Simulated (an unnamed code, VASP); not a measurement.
# Cross-check of TiAu (Au-Ti-Ti-Au stack, (111) layers) between VASP and the unnamed code, part 2 of 3

Wanted: the spread between two codes on one cell, functional and k mesh. The cell is taken from a series of runs on this material, whose earlier steps may have relaxed, scaled, displaced or heated it; both programs get it as it stands.

VASP 6.6.1 and the unnamed code.

So far: Set-up; the unnamed code: zone-centre phonons, LDA.

## (3) VASP: zone-centre phonons, LDA

Level of this step: LDA; plane waves and PAW (Au, Ti_sv) (VASP).

The same cell, functional (in two slightly different forms), mesh and smearing now go to VASP, with its own data sets.

Lines of VASP's logs that name or quote its potential files are left out.

INCAR reads:

```
SYSTEM = TiAu
PREC = Accurate
ENCUT = 500
EDIFF = 1E-08
NELM = 120
ISMEAR = 1
SIGMA = 0.2
LREAL = .FALSE.
ALGO = Normal
GGA = PW92
NBANDS = 29
LASPH = .TRUE.
LORBIT = 11
LWAVE = .FALSE.
LCHARG = .FALSE.
ISIF = 2
IBRION = 8
GGA_COMPAT = .FALSE.
NELMDL = -8
KPAR = 2
```

POSCAR reads:

```
TiAu
1.0
    2.9172558984      0.0000028815      0.0000000000
   -1.4586304446      2.5264162766      0.0000000000
    0.0000000000      0.0000000000     38.1180212893
Au Ti
2 2
Direct
    0.0000000000      0.0000000000      0.1554389952
    0.0000000000      0.0000000000      0.3209501086
    0.3333333333      0.6666666667      0.2107614419
    0.6666666667      0.3333333333      0.2656276619
```

KPOINTS reads:

```
Automatic mesh
0
Gamma
6 6 1
0 0 0
```

The projector-augmented-wave data sets are Au and Ti_sv (LDA family, release 64).

Launch:

```console
$ mpirun -np 2 vasp_std
```

Log:

```text
[banner, memory and clock lines left out]
running    2 mpi-ranks, on    1 nodes
 distrk:  each k-point on    1 cores,    2 groups
 distr:  one band on    1 cores,    1 groups

 POSCAR found type information on POSCAR AuTi
 POSCAR found :  2 types and       4 ions
|                                                                             |
|               ----> ADVICE to this user running VASP <----                  |
|                                                                             |
|     You enforced a specific xc type in the INCAR file but a different       |
|     [... a line on the potential file left out ...]
|     I HOPE YOU KNOW WHAT YOU ARE DOING!                                     |
|                                                                             |

 LDA part: xc-table for (Slater(with rela. corr.)+PW92), standard interpolation
 POSCAR, INCAR and KPOINTS ok, starting setup
 FFT: planning ... GRIDC
 FFT: planning ... GRID_SOFT
 FFT: planning ... GRID
 WAVECAR not read
 entering main loop
       N       E                     dE             d eps       ncg     rms          rms(c)
DAV:   1     0.419501603625E+03    0.41950E+03   -0.21844E+04   478   0.134E+03
DAV:   2     0.159734472635E+02   -0.40353E+03   -0.38967E+03   502   0.366E+02
DAV:   3    -0.249331222398E+02   -0.40907E+02   -0.39541E+02   696   0.109E+02
DAV:   4    -0.298182716004E+02   -0.48851E+01   -0.48439E+01   605   0.311E+01
DAV:   5    -0.302216178947E+02   -0.40335E+00   -0.40327E+00   584   0.761E+00
DAV:   6    -0.302303391003E+02   -0.87212E-02   -0.87207E-02   535   0.135E+00
DAV:   7    -0.302308802401E+02   -0.54114E-03   -0.54114E-03   605   0.237E-01
DAV:   8    -0.302308858439E+02   -0.56038E-05   -0.56037E-05   543   0.313E-02    0.176E+01
DAV:   9    -0.275015596179E+02    0.27293E+01   -0.31421E+01   506   0.404E+01    0.132E+01
DAV:  10    -0.259530578754E+02    0.15485E+01   -0.16741E+01   553   0.277E+01    0.448E+00
DAV:  11    -0.258693193175E+02    0.83739E-01   -0.36010E+00   589   0.141E+01    0.372E+00
DAV:  12    -0.257037345586E+02    0.16558E+00   -0.97518E-01   592   0.764E+00    0.895E-01
DAV:  13    -0.256954733036E+02    0.82613E-02   -0.10277E-01   524   0.254E+00    0.300E-01
DAV:  14    -0.256963169260E+02   -0.84362E-03   -0.87170E-03   539   0.613E-01    0.113E-01
[...]
DAV:  24    -0.256966707425E+02   -0.36342E-05   -0.13081E-07   387   0.969E-04    0.346E-04
DAV:  25    -0.256966722293E+02   -0.14867E-05   -0.55349E-08   318   0.550E-04    0.104E-04
DAV:  26    -0.256966726199E+02   -0.39066E-06   -0.55402E-09   287   0.278E-04    0.655E-05
DAV:  27    -0.256966730503E+02   -0.43038E-06   -0.13488E-08   300   0.218E-04    0.376E-05
DAV:  28    -0.256966731553E+02   -0.10503E-06   -0.36386E-09   310   0.124E-04    0.221E-05
DAV:  29    -0.256966731878E+02   -0.32471E-07   -0.31096E-10   294   0.654E-05    0.148E-05
DAV:  30    -0.256966731995E+02   -0.11717E-07   -0.17542E-10   271   0.573E-05    0.627E-06
DAV:  31    -0.256966732047E+02   -0.51741E-08   -0.55383E-10   294   0.482E-05
   1 F= -.25696673E+02 E0= -.25697850E+02  d E =0.353149E-02
 Linear response reoptimize wavefunctions to high precision
DAV:   1    -0.256966732063E+02   -0.16526E-08    0.16464E-10   281   0.274E-05
DAV:   2    -0.256966732063E+02    0.72760E-10    0.24793E-10   248   0.137E-05
 Linear response DOF=           4
 Linear response progress:
  Degree of freedom:   1/  4
       N       E                     dE             d eps       ncg     rms          rms(c)
RMM:   1    -0.271802856247E+00   -0.27180E+00   -0.23381E-01  2191   0.250E+00
RMM:   2    -0.271349357086E+00    0.45350E-03   -0.18556E-02  2262   0.589E-01    0.940E-02
RMM:   3    -0.270683091193E+00    0.66627E-03   -0.11691E-03  2268   0.161E-01    0.546E-02
RMM:   4    -0.270300958627E+00    0.38213E-03   -0.94484E-04  2454   0.119E-01    0.170E-02
RMM:   5    -0.270337808936E+00   -0.36850E-04   -0.12311E-04  2578   0.407E-02    0.852E-03
[...]
RMM:  11    -0.270300638685E+00    0.37421E-06   -0.24867E-07  3063   0.826E-04    0.719E-05
RMM:  12    -0.270300619817E+00    0.18868E-07    0.56317E-09  3084   0.488E-04    0.529E-05
RMM:  13    -0.270300578021E+00    0.41796E-07   -0.17270E-08  3083   0.304E-04    0.207E-05
RMM:  14    -0.270300581498E+00   -0.34769E-08    0.17477E-11  3062   0.202E-04    0.116E-05
 first order change of Fermi-energy   0.78628E-04
 force on displaced ion       1 direction 1 :  -1.475   0.001   0.001
 Linear response progress:
  Degree of freedom:   2/  4
       N       E                     dE             d eps       ncg     rms          rms(c)
RMM:   1    -0.354226347996E+00   -0.35423E+00   -0.22405E-01   806   0.272E+00
RMM:   2    -0.354082437490E+00    0.14391E-03   -0.19661E-02   782   0.657E-01    0.150E-01
RMM:   3    -0.354327824445E+00   -0.24539E-03   -0.27172E-03   712   0.313E-01    0.171E-01
RMM:   4    -0.354157543697E+00    0.17028E-03   -0.74005E-04   736   0.191E-01    0.119E-01
RMM:   5    -0.354292896713E+00   -0.13535E-03   -0.53269E-04   805   0.126E-01    0.117E-01
RMM:   6    -0.354216140161E+00    0.76757E-04   -0.22227E-04   769   0.920E-02    0.403E-02
RMM:   7    -0.354178097512E+00    0.38043E-04   -0.39577E-05   873   0.374E-02    0.115E-02
RMM:   8    -0.354167191670E+00    0.10906E-04   -0.28342E-06   890   0.209E-02    0.107E-02
RMM:   9    -0.354141827652E+00    0.25364E-04    0.18447E-06   942   0.115E-02    0.618E-03
RMM:  10    -0.354121709023E+00    0.20119E-04   -0.38231E-06   834   0.916E-03    0.827E-04
RMM:  11    -0.354123783242E+00   -0.20742E-05    0.19528E-05   964   0.453E-03    0.559E-04
RMM:  12    -0.354122127969E+00    0.16553E-05   -0.22338E-05  1019   0.224E-03    0.351E-04
RMM:  13    -0.354121756896E+00    0.37107E-06    0.16536E-05   970   0.126E-03    0.247E-04
RMM:  14    -0.354121636554E+00    0.12034E-06    0.24540E-06   976   0.832E-04    0.756E-05
[...]
RMM:  25    -0.354121092746E+00    0.10210E-07    0.36302E-07   941   0.911E-05    0.664E-07
RMM:  26    -0.354121103868E+00   -0.11122E-07    0.16695E-07   902   0.901E-05    0.672E-07
RMM:  27    -0.354121088927E+00    0.14941E-07   -0.79810E-08   809   0.896E-05    0.479E-07
RMM:  28    -0.354121101220E+00   -0.12293E-07    0.62929E-09   802   0.892E-05    0.596E-07
RMM:  29    -0.354121092585E+00    0.86347E-08    0.31338E-07   636   0.887E-05    0.405E-07
RMM:  30    -0.354121101908E+00   -0.93226E-08   -0.26792E-07   566   0.888E-05    0.520E-07
RMM:  31    -0.354121093282E+00    0.86256E-08    0.14955E-07   583   0.886E-05    0.329E-07
RMM:  32    -0.354121101139E+00   -0.78572E-08    0.84390E-08   561   0.885E-05    0.518E-07
 first order change of Fermi-energy   0.54081E+00
 force on displaced ion       1 direction 3 :   0.000   0.000  -5.611
 Linear response progress:
  Degree of freedom:   3/  4
       N       E                     dE             d eps       ncg     rms          rms(c)
RMM:   1    -0.548780235173E+00   -0.54878E+00    0.36009E+01  1161   0.112E+02
RMM:   2    -0.523581705196E+00    0.25199E-01   -0.34379E-01  2180   0.379E+00    0.264E-01
RMM:   3    -0.521230788958E+00    0.23509E-02   -0.20018E-02  2391   0.899E-01    0.120E-01
RMM:   4    -0.521835022903E+00   -0.60423E-03   -0.93503E-03  2900   0.402E-01    0.208E-02
RMM:   5    -0.522496026457E+00   -0.66100E-03   -0.13325E-03  3059   0.157E-01    0.336E-02
RMM:   6    -0.522662745896E+00   -0.16672E-03   -0.49412E-04  2837   0.791E-02    0.162E-02
RMM:   7    -0.523124988019E+00   -0.46224E-03   -0.98825E-05  2901   0.381E-02    0.447E-03
RMM:   8    -0.523310514125E+00   -0.18553E-03   -0.45565E-05  2981   0.209E-02    0.232E-03
RMM:   9    -0.523362925374E+00   -0.52411E-04   -0.40826E-06  2927   0.118E-02    0.103E-03
RMM:  10    -0.523373162082E+00   -0.10237E-04    0.22228E-06  3119   0.640E-03    0.396E-04
RMM:  11    -0.523375318100E+00   -0.21560E-05    0.36395E-06  3134   0.354E-03    0.209E-04
RMM:  12    -0.523376054889E+00   -0.73679E-06    0.37780E-06  3089   0.212E-03    0.118E-04
RMM:  13    -0.523375646466E+00    0.40842E-06    0.12633E-06  3115   0.131E-03    0.947E-05
RMM:  14    -0.523375643817E+00    0.26488E-08    0.26400E-06  3115   0.861E-04    0.348E-05
RMM:  15    -0.523376184307E+00   -0.54049E-06    0.13845E-07  3097   0.584E-04    0.183E-05
RMM:  16    -0.523376666667E+00   -0.48236E-06    0.74410E-07  3072   0.426E-04    0.137E-05
RMM:  17    -0.523376627528E+00    0.39139E-07   -0.60502E-07  3115   0.332E-04    0.790E-06
RMM:  18    -0.523376561689E+00    0.65839E-07    0.20785E-07  2999   0.279E-04    0.394E-06
RMM:  19    -0.523376446635E+00    0.11505E-06   -0.56361E-07  2986   0.241E-04    0.630E-06
RMM:  20    -0.523376471350E+00   -0.24715E-07    0.13057E-08  3146   0.215E-04    0.730E-06
RMM:  21    -0.523376476284E+00   -0.49342E-08   -0.32831E-07  2999   0.199E-04    0.121E-05
RMM:  22    -0.523376493401E+00   -0.17117E-07   -0.57109E-08  3003   0.187E-04    0.128E-05
RMM:  23    -0.523376526928E+00   -0.33527E-07   -0.22172E-07  2920   0.178E-04    0.127E-05
RMM:  24    -0.523376527346E+00   -0.41843E-09   -0.79726E-08  2793   0.171E-04    0.143E-05
 first order change of Fermi-energy   0.90365E-04
 force on displaced ion       3 direction 1 :  -3.257  -0.000  -0.001
 Linear response progress:
  Degree of freedom:   4/  4
       N       E                     dE             d eps       ncg     rms          rms(c)
RMM:   1    -0.831940791101E+00   -0.83194E+00    0.33015E+01   412   0.114E+02
RMM:   2    -0.789475129034E+00    0.42466E-01   -0.32660E-01   752   0.379E+00    0.337E-01
RMM:   3    -0.794473409126E+00   -0.49983E-02   -0.25152E-02   773   0.110E+00    0.583E-01
RMM:   4    -0.791023932071E+00    0.34495E-02   -0.12112E-02   795   0.698E-01    0.244E-01
RMM:   5    -0.791129335190E+00   -0.10540E-03   -0.50927E-03   861   0.355E-01    0.134E-01
RMM:   6    -0.791088101876E+00    0.41233E-04   -0.14000E-03   866   0.213E-01    0.277E-02
RMM:   7    -0.791769205562E+00   -0.68110E-03   -0.19105E-04   994   0.994E-02    0.210E-02
RMM:   8    -0.791905965713E+00   -0.13676E-03    0.64668E-07   961   0.509E-02    0.163E-02
RMM:   9    -0.792065274513E+00   -0.15931E-03    0.16017E-05   956   0.287E-02    0.863E-03
RMM:  10    -0.792203546202E+00   -0.13827E-03   -0.17598E-06   936   0.182E-02    0.263E-03
RMM:  11    -0.792218629236E+00   -0.15083E-04   -0.25693E-05  1004   0.108E-02    0.846E-04
RMM:  12    -0.792226936470E+00   -0.83072E-05    0.97746E-06  1039   0.709E-03    0.646E-04
RMM:  13    -0.792231849848E+00   -0.49134E-05   -0.75737E-06   990   0.508E-03    0.406E-04
RMM:  14    -0.792231527627E+00    0.32222E-06   -0.10281E-05   952   0.418E-03    0.131E-04
[...]
RMM:  30    -0.792228596221E+00   -0.68950E-07   -0.57559E-07   974   0.814E-04    0.193E-04
RMM:  31    -0.792228571492E+00    0.24729E-07   -0.12960E-06   968   0.757E-04    0.221E-04
RMM:  32    -0.792228663113E+00   -0.91621E-07   -0.92061E-07   905   0.708E-04    0.248E-04
RMM:  33    -0.792228646494E+00    0.16619E-07   -0.75947E-07   890   0.664E-04    0.268E-04
RMM:  34    -0.792228710053E+00   -0.63558E-07   -0.14390E-06   884   0.623E-04    0.294E-04
RMM:  35    -0.792228718325E+00   -0.82728E-08   -0.10020E-06   856   0.584E-04    0.314E-04
RMM:  36    -0.792228718024E+00    0.30183E-09   -0.37558E-07   833   0.549E-04    0.332E-04
RMM:  37    -0.792228739148E+00   -0.21124E-07   -0.81775E-07   852   0.518E-04    0.347E-04
 first order change of Fermi-energy  -0.75459E+00
 force on displaced ion       3 direction 3 :   0.000  -0.000 -12.658
 Linear response finished
```

Hardware: 2 MPI ranks of Intel Xeon Platinum 8259CL at 2.50GHz (Skylake/Cascade Lake), shared host.

[end of part 2 of 3]

[Lines on the potential files, build, host, timing and source positions are cut from VASP's logs without a mark.]

[Logs are printed without paths, hosts, clocks, repeated set-up lines and the standing remarks that a program may print on its own settings, such as how far it seeks lower states.]

[Hosts, paths, dates, database ids (printed as entryN), source tags and the programs' standing remarks are cut or masked in the printed files.]

[VASP runs that did not converge can be left out without a line of their own.]
